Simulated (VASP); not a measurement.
All values below come from LDA (Ceperley-Alder, Perdew-Zunger), VASP's LDA PAW potentials (set 64) (plane waves; VASP 6.6.1).

A VASP calculation is set up with these files.

### POSCAR
```
V3Si
1.0
  4.3844515358   0.0000000000   0.0000000000
  0.0000000000   4.3844515358   0.0000000000
  0.0000000000   0.0000000000   4.3844515358
V Si
6 2
Cart
  1.0961128840   0.0000000000   2.1922257679
  2.1922257679   1.0961128840   4.3844515358
  2.1922257679   3.2883386519   0.0000000000
  3.2883386519   4.3844515358   2.1922257679
  4.3844515358   2.1922257679   3.2883386519
  4.3844515358   2.1922257679   1.0961128840
  2.1922257679   2.1922257679   2.1922257679
  0.0000000000   0.0000000000   0.0000000000
```

### KPOINTS
```
Automatic mesh
0
Gamma
7 7 7
0 0 0
```

**INCAR**
```
! general
SYSTEM  = V3Si
PREC    = Accurate
ENCUT   = 500
LREAL   = .False.
LASPH   = .True.

! electronic loop
EDIFF   = 1E-6
NELM    = 100
ALGO    = Normal
LMAXMIX = 4

! smearing
ISMEAR  = 1
SIGMA   = 0.1

! ions
IBRION  = 2
NSW     = 40
ISIF    = 3
EDIFFG  = -0.02
PSTRESS = 450

! output
LWAVE   = .False.
LCHARG  = .False.
```

POTCAR, in this order: V_sv Si (LDA.64 set). Program: vasp_std.

Q: Estimate the energy per atom (σ→0, without the PV term) and band gap (on the k-mesh).

A: 
| Property | Value |
|---|---|
| energy per atom (σ→0) | -892.4 kJ/mol-atom |
| band gap (on the k-mesh) | none (metal, semimetal or under 0.01 eV) |

### OSZICAR
```
...
DAV:   7    -0.740777762790E+02    0.24210E+00   -0.17763E+00  2384   0.935E+00    0.104E+01
DAV:   8    -0.739987777259E+02    0.78999E-01   -0.22020E-01  2359   0.183E+00    0.616E-01
DAV:   9    -0.739961080480E+02    0.26697E-02   -0.13381E-02  2557   0.507E-01    0.457E-01
DAV:  10    -0.739958318753E+02    0.27617E-03   -0.16131E-03  2402   0.308E-01    0.135E-01
DAV:  11    -0.739958197732E+02    0.12102E-04   -0.18792E-04  2474   0.766E-02    0.342E-02
DAV:  12    -0.739958179448E+02    0.18284E-05   -0.19132E-05  2037   0.217E-02    0.104E-02
DAV:  13    -0.739958179393E+02    0.54442E-08   -0.19052E-06  1552   0.112E-02
   1 F= -.50323120E+02 E0= -.50321273E+02  d E =-.503231E+02
```

The compound is V3Si in the A15 structure. It was relaxed first under an external pressure of 45 GPa. F and E0 in the last line of OSZICAR include the PV term, which the energy in the table leaves out. The run is not spin-polarised, so no magnetic state was tried.
